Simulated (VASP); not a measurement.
# How number of MPI ranks and plane-wave cutoff change a VASP run on SiC (Moissanite), part 2 of 3

Aim: find what the number of MPI ranks and plane-wave cutoff change for SiC (Moissanite), and what they cost. The series runs use r2SCAN. The start is a cell from a database of measured crystal structures.

VASP 6.6.1; r2SCAN; plane waves and PAW (Si, C).

So far. Step 4 (Number of MPI ranks: 4 ranks): Against the first of the series the energy stays within 0.01 meV an atom and the pressure within 0.01 GPa, after 12 cycles in 31 s.

## (5) Number of MPI ranks: 8 ranks

Input file INCAR:

```
SYSTEM = SiC
PREC = Accurate
ENCUT = 520
EDIFF = 1E-06
NELM = 100
ISMEAR = -1
SIGMA = 0.05
LREAL = .FALSE.
ALGO = Normal
METAGGA = R2SCAN
LASPH = .TRUE.
NBANDS = 36
LORBIT = 11
LWAVE = .FALSE.
LCHARG = .FALSE.
KPAR = 8
ISIF = 2
```

Input file POSCAR:

```
SiC
1.0
    3.0810000000      0.0000000000      0.0000000000
   -1.5405000000      2.6682242691      0.0000000000
    0.0000000000      0.0000000000     15.1248000000
Si C
6 6
Direct
    0.0000000000      0.0000000000      0.0000000000
    0.0000000000      0.0000000000      0.5000000000
    0.3333333333      0.6666666667      0.1664000000
    0.6666666667      0.3333333333      0.6664000000
    0.6666666667      0.3333333333      0.3329000000
    0.3333333333      0.6666666667      0.8329000000
    0.3333333333      0.6666666667      0.0412000000
    0.6666666667      0.3333333333      0.5412000000
    0.6666666667      0.3333333333      0.2080000000
    0.3333333333      0.6666666667      0.7080000000
    0.0000000000      0.0000000000      0.3746000000
    0.0000000000      0.0000000000      0.8746000000
```

Input file KPOINTS:

```
Automatic mesh
0
Gamma
8 8 2
0 0 0
```

The projector-augmented-wave data sets are Si and C (PBE family, release 64).

On the command line:

```sh
mpirun -np 8 vasp_std
```

What it wrote:

```text
[banner, memory and clock lines left out]
running    8 mpi-ranks, on    1 nodes
[...]
|                                                                             |
|           W    W    AA    RRRRR   N    N  II  N    N   GGGG   !!!           |
|           W    W   A  A   R    R  NN   N  II  NN   N  G    G  !!!           |
|           W    W  A    A  R    R  N N  N  II  N N  N  G       !!!           |
|           W WW W  AAAAAA  RRRRR   N  N N  II  N  N N  G  GGG   !            |
|           WW  WW  A    A  R   R   N   NN  II  N   NN  G    G                |
|           W    W  A    A  R    R  N    N  II  N    N   GGGG   !!!           |
|                                                                             |
|     For optimal performance we recommend to set                             |
|       NCORE = 2 up to number-of-cores-per-socket                            |
|     NCORE specifies how many cores store one orbital (NPAR=cpu/NCORE).      |
|     This setting can greatly improve the performance of VASP for DFT.       |
|     The default, NCORE=1 might be grossly inefficient on modern             |
|     multi-core architectures or massively parallel machines. Do your        |
|     Unfortunately you need to use the default for GW and RPA                |
|     calculations (for HF NCORE is supported but not extensively tested      |
|     yet).                                                                   |
|                                                                             |

 [... a notice as in an earlier step ...]

 LDA part: xc-table for (None), standard interpolation
 POSCAR, INCAR and KPOINTS ok, starting setup
[...]
entering main loop
       N       E                     dE             d eps       ncg     rms          rms(c)
[... 11 cycles as in an earlier step ...]
DAV:  12    -0.115958396909E+03   -0.17135E-07   -0.73274E-06  1840   0.147E-02
   1 F= -.11595840E+03 E0= -.11595840E+03  d E =-.276955E-10
```

It took 31 s on 8 MPI ranks of Intel Xeon 6975P-C (Granite Rapids), shared host; peak memory 2.3 GiB; 3.2 min of CPU time.

From OUTCAR (step 5):

```text
 POSITION                                       TOTAL-FORCE (eV/Angst)
 -----------------------------------------------------------------------------------
      0.00000      0.00000      0.00000        -0.000000      0.000000     -0.170556
      0.00000      0.00000      7.56240         0.000000     -0.000000     -0.170556
     -0.00000      1.77882      2.51677         0.000000     -0.000000      0.002516
      1.54050      0.88941     10.07917        -0.000000     -0.000000      0.002516
      1.54050      0.88941      5.03505         0.000000      0.000000      0.105804
     -0.00000      1.77882     12.59745        -0.000000      0.000000      0.105804
     -0.00000      1.77882      0.62314        -0.000000      0.000000      0.189267
      1.54050      0.88941      8.18554         0.000000     -0.000000      0.189267
      1.54050      0.88941      3.14596         0.000000     -0.000000     -0.046121
     -0.00000      1.77882     10.70836        -0.000000     -0.000000     -0.046121
      0.00000      0.00000      5.66575         0.000000      0.000000     -0.080910
      0.00000      0.00000     13.22815         0.000000     -0.000000     -0.080910
 -----------------------------------------------------------------------------------
    total drift:                                0.000000      0.000000      0.000206

  energy  without entropy=     -115.9583969095  energy(sigma->0) =     -115.95839691

[... 4 parts as in an earlier step ...]

[... 1 further part left out ...]
[key lines of the parts left out:]
E-fermi :   9.0971
```

Against the first of the series the energy stays within 0.01 meV an atom and the pressure within 0.01 GPa, after 12 cycles in 31 s.

## (6) The number of MPI ranks series as a table

This step: convergence of r2SCAN results with the layout; plane waves and PAW (VASP 6.6.1).

Derived from the runs above.

Differences are taken from the run with 1 ranks. Results of the series, by row:

| setting | status | energy less the reference (meV/atom) | pressure (GPa) | largest force difference (meV/Å) | gap (eV) | SCF cycles | wall time (s) |
| --- | --- | --- | --- | --- | --- | --- | --- |
| 1 ranks | converged | 0 | -0.8068 | 0 | 2.387 | 12 | 112 |
| 2 ranks | converged | 0 | -0.8068 | 0 | 2.387 | 12 | 55 |
| 4 ranks | converged | 0 | -0.8068 | 0 | 2.387 | 12 | 31 |
| 8 ranks | converged | 0 | -0.8068 | 0 | 2.387 | 12 | 31 |

## (7) Plane-wave cutoff: ENCUT = 240

This step: r2SCAN; plane waves and PAW (Si, C) (VASP 6.6.1).

The basis grows with ENCUT, and energy and stress both move with it.

Changes to INCAR since step 5:

```diff
@@ -2,3 +2,3 @@
 PREC = Accurate
-ENCUT = 520
+ENCUT = 240
 EDIFF = 1E-06
```

POSCAR is that of step 5.

KPOINTS is that of step 5.

On the command line:

```sh
mpirun -np 8 vasp_std
```

What it wrote:

```text
[banner, memory and clock lines left out]
running    8 mpi-ranks, on    1 nodes
 distrk:  each k-point on    1 cores,    8 groups
 distr:  one band on    1 cores,    1 groups

 POSCAR found type information on POSCAR SiC
 POSCAR found :  2 types and      12 ions
 [... a notice as in an earlier step ...]

 [... a notice as in an earlier step ...]

 LDA part: xc-table for (None), standard interpolation
 POSCAR, INCAR and KPOINTS ok, starting setup
 FFT: planning ... GRIDC
 FFT: planning ... GRID_SOFT
 FFT: planning ... GRID
 WAVECAR not read
 entering main loop
       N       E                     dE             d eps       ncg     rms          rms(c)
DAV:   1     0.292760564207E+02    0.29276E+02   -0.13897E+04  1448   0.658E+02
DAV:   2    -0.125810133506E+03   -0.15509E+03   -0.14601E+03  1880   0.163E+02
DAV:   3    -0.132522462971E+03   -0.67123E+01   -0.66818E+01  1904   0.332E+01
DAV:   4    -0.132592549978E+03   -0.70087E-01   -0.69991E-01  1808   0.379E+00
DAV:   5    -0.132593893896E+03   -0.13439E-02   -0.13431E-02  1840   0.482E-01    0.235E+01
DAV:   6    -0.116473221739E+03    0.16121E+02   -0.17798E+01  1764   0.159E+01    0.135E+01
DAV:   7    -0.116478734114E+03   -0.55124E-02   -0.41488E+00  1832   0.768E+00    0.434E+00
DAV:   8    -0.116473292215E+03    0.54419E-02   -0.19828E-01  1744   0.181E+00    0.102E+00
DAV:   9    -0.116476456046E+03   -0.31638E-02   -0.15045E-02  1736   0.575E-01    0.286E-01
DAV:  10    -0.116476418510E+03    0.37536E-04   -0.38129E-04  1872   0.851E-02    0.693E-02
DAV:  11    -0.116476471123E+03   -0.52612E-04   -0.55077E-05  1728   0.401E-02    0.213E-02
DAV:  12    -0.116476464271E+03    0.68519E-05   -0.23591E-06  1420   0.781E-03    0.894E-03
DAV:  13    -0.116476459811E+03    0.44594E-05   -0.95949E-07  1096   0.428E-03    0.872E-04
DAV:  14    -0.116476459399E+03    0.41229E-06   -0.93065E-08  1020   0.181E-03
   1 F= -.11647646E+03 E0= -.11647646E+03  d E =-.856973E-10
```

Elapsed: 11 s, on 8 MPI ranks; peak memory 1.3 GiB; 69 s of CPU time.

OUTCAR, selected parts (step 7):

```text
   ENCUT  =  240.0 eV  17.64 Ry    4.20 a.u.   3.89  3.89 19.11*2*pi/ulx,y,z

   NELECT =      48.0000    total number of electrons

 E-fermi :   9.1021

 k-point     1 :       0.0000    0.0000    0.0000
  band No.  band energies     occupation
    ...
     20       7.7821      2.00000
     21       7.7821      2.00000
     22       8.0343      2.00000
     23       8.0827      2.00000
     24       8.0827      2.00000
     25      13.7185      0.00000
     26      13.8970      0.00000
     27      14.2942      0.00000
     28      14.7901      0.00000
     29      14.8133      0.00000
    ...

  Total      -13.7159486    -13.7159486    -13.8466251      0.0000000      0.0000000      0.0000000
  in kB     -176.7391500   -176.7391500   -178.4230043      0.0000000      0.0000000      0.0000000
  external PRESSURE =    -177.3004348 kB  Pullay stress =       0.0000000 kB

 POSITION                                       TOTAL-FORCE (eV/Angst)
 -----------------------------------------------------------------------------------
      0.00000      0.00000      0.00000        -0.000000     -0.000000     -0.172559
      0.00000      0.00000      7.56240        -0.000000      0.000000     -0.172559
     -0.00000      1.77882      2.51677        -0.000000     -0.000000     -0.006868
      1.54050      0.88941     10.07917         0.000000     -0.000000     -0.006868
      1.54050      0.88941      5.03505         0.000000     -0.000000      0.102051
     -0.00000      1.77882     12.59745        -0.000000     -0.000000      0.102051
     -0.00000      1.77882      0.62314        -0.000000     -0.000000      0.205648
      1.54050      0.88941      8.18554        -0.000000     -0.000000      0.205648
      1.54050      0.88941      3.14596        -0.000000     -0.000000     -0.053445
     -0.00000      1.77882     10.70836         0.000000     -0.000000     -0.053445
      0.00000      0.00000      5.66575        -0.000000      0.000000     -0.074828
      0.00000      0.00000     13.22815         0.000000     -0.000000     -0.074828
 -----------------------------------------------------------------------------------
    total drift:                               -0.000007     -0.000011      0.005654

  FREE ENERGIE OF THE ION-ELECTRON SYSTEM (eV)
  ---------------------------------------------------
  free  energy   TOTEN  =      -116.4764593992 eV

  energy  without entropy=     -116.4764593991  energy(sigma->0) =     -116.47645940

[... 6 parts as in an earlier step ...]

[... 10 further parts left out ...]
```

Numbers from this step:

- electronic steps: 14
- free energy (TOTEN): -116.4765 eV
- Fermi energy: 9.102 eV
- pressure: -17.73 GPa
- gap on the k-mesh: 2.345 eV
- least direct gap on the k-mesh: 3.502 eV

The series starts at -9.7064 eV an atom and -17.73 GPa, after 14 cycles in 11 s.

## (8) Plane-wave cutoff: ENCUT = 300

Changes to INCAR since step 7:

```diff
@@ -2,3 +2,3 @@
 PREC = Accurate
-ENCUT = 240
+ENCUT = 300
 EDIFF = 1E-06
```

POSCAR is that of step 7.

KPOINTS is that of step 7.

On the command line:

```sh
mpirun -np 8 vasp_std
```

What it wrote:

```text
[... set-up lines as in an earlier step ...]
 entering main loop
       N       E                     dE             d eps       ncg     rms          rms(c)
DAV:   1     0.468426412059E+02    0.46843E+02   -0.15880E+04  1440   0.786E+02
DAV:   2    -0.125297832220E+03   -0.17214E+03   -0.16263E+03  1908   0.177E+02
DAV:   3    -0.133404207583E+03   -0.81064E+01   -0.80637E+01  1920   0.377E+01
DAV:   4    -0.133500799472E+03   -0.96592E-01   -0.96449E-01  1808   0.464E+00
[...]
DAV:  10    -0.116187583672E+03   -0.12510E-03   -0.57076E-04  1864   0.107E-01    0.779E-02
DAV:  11    -0.116187632290E+03   -0.48618E-04   -0.91722E-05  1760   0.535E-02    0.212E-02
DAV:  12    -0.116187632137E+03    0.15352E-06   -0.51083E-06  1808   0.116E-02
   1 F= -.11618763E+03 E0= -.11618763E+03  d E =-.298376E-10
```

Elapsed: 19 s, on 8 MPI ranks; peak memory 1.4 GiB.

Parts of OUTCAR (step 8):

```text
  Total       -6.3561471     -6.3561471     -6.5766101      0.0000000     -0.0000000     -0.0000000
  in kB      -81.9031970    -81.9031970    -84.7440099      0.0000000     -0.0000000     -0.0000000
  external PRESSURE =     -82.8501346 kB  Pullay stress =       0.0000000 kB

 POSITION                                       TOTAL-FORCE (eV/Angst)
 -----------------------------------------------------------------------------------
      0.00000      0.00000      0.00000        -0.000000      0.000000     -0.170141
      0.00000      0.00000      7.56240         0.000000     -0.000000     -0.170141
     -0.00000      1.77882      2.51677         0.000000     -0.000000      0.003262
      1.54050      0.88941     10.07917        -0.000000      0.000000      0.003262
      1.54050      0.88941      5.03505         0.000000     -0.000000      0.111432
     -0.00000      1.77882     12.59745        -0.000000      0.000000      0.111432
     -0.00000      1.77882      0.62314        -0.000000      0.000000      0.191558
      1.54050      0.88941      8.18554         0.000000      0.000000      0.191558
      1.54050      0.88941      3.14596        -0.000000      0.000000     -0.051691
     -0.00000      1.77882     10.70836         0.000000     -0.000000     -0.051691
      0.00000      0.00000      5.66575         0.000000      0.000000     -0.084421
      0.00000      0.00000     13.22815        -0.000000      0.000000     -0.084421
 -----------------------------------------------------------------------------------
    total drift:                               -0.000001     -0.000001      0.015399

  FREE ENERGIE OF THE ION-ELECTRON SYSTEM (eV)
  ---------------------------------------------------
  free  energy   TOTEN  =      -116.1876321367 eV

  energy  without entropy=     -116.1876321367  energy(sigma->0) =     -116.18763214

[... 1 part as in an earlier step ...]

[... 2 further parts left out ...]
[key lines of the parts left out:]
E-fermi :   9.1014
```

Against the run before the energy moves by +24.07 meV an atom and the pressure by +9.45 GPa, after 12 cycles in 19 s.

## (9) Plane-wave cutoff: ENCUT = 360

Changes to INCAR since step 8:

```diff
@@ -2,3 +2,3 @@
 PREC = Accurate
-ENCUT = 300
+ENCUT = 360
 EDIFF = 1E-06
```

POSCAR is that of step 8.

KPOINTS is that of step 8.

On the command line:

```sh
mpirun -np 8 vasp_std
```

What it wrote:

```text
[... set-up lines as in an earlier step ...]
 entering main loop
       N       E                     dE             d eps       ncg     rms          rms(c)
DAV:   1     0.611199932228E+02    0.61120E+02   -0.17733E+04  1440   0.908E+02
DAV:   2    -0.124237019185E+03   -0.18536E+03   -0.17422E+03  1932   0.190E+02
DAV:   3    -0.133712962244E+03   -0.94759E+01   -0.94153E+01  1892   0.410E+01
DAV:   4    -0.133835647304E+03   -0.12269E+00   -0.12248E+00  1856   0.536E+00
[...]
DAV:  10    -0.116049696994E+03   -0.13225E-03   -0.67839E-04  1832   0.119E-01    0.830E-02
DAV:  11    -0.116049749539E+03   -0.52545E-04   -0.11581E-04  1736   0.621E-02    0.154E-02
DAV:  12    -0.116049750021E+03   -0.48212E-06   -0.73470E-06  1836   0.139E-02
   1 F= -.11604975E+03 E0= -.11604975E+03  d E =-.109760E-09
```

Run time: 25 s. Hardware: 8 MPI ranks; peak memory 1.7 GiB.

From OUTCAR (step 9):

```text
  Total       -2.5001681     -2.5001681     -2.7061013     -0.0000000      0.0000000      0.0000000
  in kB      -32.2163349    -32.2163349    -34.8699211     -0.0000000      0.0000000      0.0000000
  external PRESSURE =     -33.1008636 kB  Pullay stress =       0.0000000 kB

 POSITION                                       TOTAL-FORCE (eV/Angst)
 -----------------------------------------------------------------------------------
      0.00000      0.00000      0.00000         0.000000      0.000000     -0.170114
      0.00000      0.00000      7.56240        -0.000000     -0.000000     -0.170114
     -0.00000      1.77882      2.51677        -0.000000     -0.000000      0.002882
      1.54050      0.88941     10.07917         0.000000      0.000000      0.002882
      1.54050      0.88941      5.03505        -0.000000     -0.000000      0.105572
     -0.00000      1.77882     12.59745         0.000000      0.000000      0.105572
     -0.00000      1.77882      0.62314        -0.000000      0.000000      0.189212
      1.54050      0.88941      8.18554        -0.000000      0.000000      0.189212
      1.54050      0.88941      3.14596         0.000000      0.000000     -0.046733
     -0.00000      1.77882     10.70836        -0.000000      0.000000     -0.046733
      0.00000      0.00000      5.66575         0.000000      0.000000     -0.080819
      0.00000      0.00000     13.22815        -0.000000      0.000000     -0.080819
 -----------------------------------------------------------------------------------
    total drift:                               -0.000000     -0.000001     -0.008732

  FREE ENERGIE OF THE ION-ELECTRON SYSTEM (eV)
  ---------------------------------------------------
  free  energy   TOTEN  =      -116.0497500214 eV

  energy  without entropy=     -116.0497500212  energy(sigma->0) =     -116.04975002

[... 1 part as in an earlier step ...]

[... 2 further parts left out ...]
[key lines of the parts left out:]
E-fermi :   9.0232
```

Against the run before the energy moves by +11.49 meV an atom and the pressure by +4.97 GPa, after 12 cycles in 25 s.

## (10) Plane-wave cutoff: ENCUT = 400

Changes to INCAR since step 9:

```diff
@@ -2,3 +2,3 @@
 PREC = Accurate
-ENCUT = 360
+ENCUT = 400
 EDIFF = 1E-06
```

POSCAR is that of step 9.

KPOINTS is that of step 9.

On the command line:

```sh
mpirun -np 8 vasp_std
```

What it wrote:

```text
[... set-up lines as in an earlier step ...]
 entering main loop
       N       E                     dE             d eps       ncg     rms          rms(c)
DAV:   1     0.711878310274E+02    0.71188E+02   -0.19182E+04  1440   0.995E+02
DAV:   2    -0.124040955016E+03   -0.19523E+03   -0.18408E+03  1888   0.198E+02
DAV:   3    -0.133779945596E+03   -0.97390E+01   -0.96799E+01  1876   0.425E+01
DAV:   4    -0.133910683354E+03   -0.13074E+00   -0.13049E+00  1856   0.560E+00
[...]
DAV:  11    -0.116008802532E+03   -0.54918E-04   -0.12345E-04  1740   0.656E-02    0.152E-02
DAV:  12    -0.116008804083E+03   -0.15512E-05   -0.80412E-06  1884   0.144E-02    0.873E-03
DAV:  13    -0.116008804143E+03   -0.59588E-07   -0.19058E-06  1136   0.613E-03
   1 F= -.11600880E+03 E0= -.11600880E+03  d E =-.797384E-10
```

Run time: 31 s. Hardware: 8 MPI ranks; peak memory 1.8 GiB.

From OUTCAR (step 10):

```text
  Total       -1.3070093     -1.3070093     -1.5101127      0.0000000     -0.0000000     -0.0000000
  in kB      -16.8416873    -16.8416873    -19.4588095      0.0000000     -0.0000000     -0.0000000
  external PRESSURE =     -17.7140614 kB  Pullay stress =       0.0000000 kB

 POSITION                                       TOTAL-FORCE (eV/Angst)
 -----------------------------------------------------------------------------------
      0.00000      0.00000      0.00000        -0.000000      0.000000     -0.170607
      0.00000      0.00000      7.56240         0.000000     -0.000000     -0.170607
     -0.00000      1.77882      2.51677        -0.000000     -0.000000      0.002117
      1.54050      0.88941     10.07917         0.000000     -0.000000      0.002117
      1.54050      0.88941      5.03505        -0.000000     -0.000000      0.106401
     -0.00000      1.77882     12.59745        -0.000000     -0.000000      0.106401
     -0.00000      1.77882      0.62314        -0.000000      0.000000      0.188494
      1.54050      0.88941      8.18554        -0.000000     -0.000000      0.188494
      1.54050      0.88941      3.14596         0.000000     -0.000000     -0.045450
     -0.00000      1.77882     10.70836        -0.000000      0.000000     -0.045450
      0.00000      0.00000      5.66575        -0.000000     -0.000000     -0.080955
      0.00000      0.00000     13.22815        -0.000000     -0.000000     -0.080955
 -----------------------------------------------------------------------------------
    total drift:                               -0.000000     -0.000000     -0.000042

  FREE ENERGIE OF THE ION-ELECTRON SYSTEM (eV)
  ---------------------------------------------------
  free  energy   TOTEN  =      -116.0088041428 eV

  energy  without entropy=     -116.0088041427  energy(sigma->0) =     -116.00880414

[... 1 part as in an earlier step ...]

[... 2 further parts left out ...]
[key lines of the parts left out:]
E-fermi :   9.0449
```

Against the run before the energy moves by +3.41 meV an atom and the pressure by +1.54 GPa, after 13 cycles in 31 s.

[end of part 2 of 3]

[Lines on the potential files, build, host, timing and source positions are cut from VASP's logs without a mark.]

[Logs are printed without paths, hosts, clocks, repeated set-up lines and the standing remarks that a program may print on its own settings, such as how far it seeks lower states.]

[Hosts, paths, dates, database ids (printed as entryN), source tags and the programs' standing remarks are cut or masked in the printed files.]

[A measured line is paired with the nearest computed mode of its activity, which favours agreement.]

[In band tables of VASP the shares of atoms and orbitals are scaled to a sum of 1 inside the atoms' spheres.]
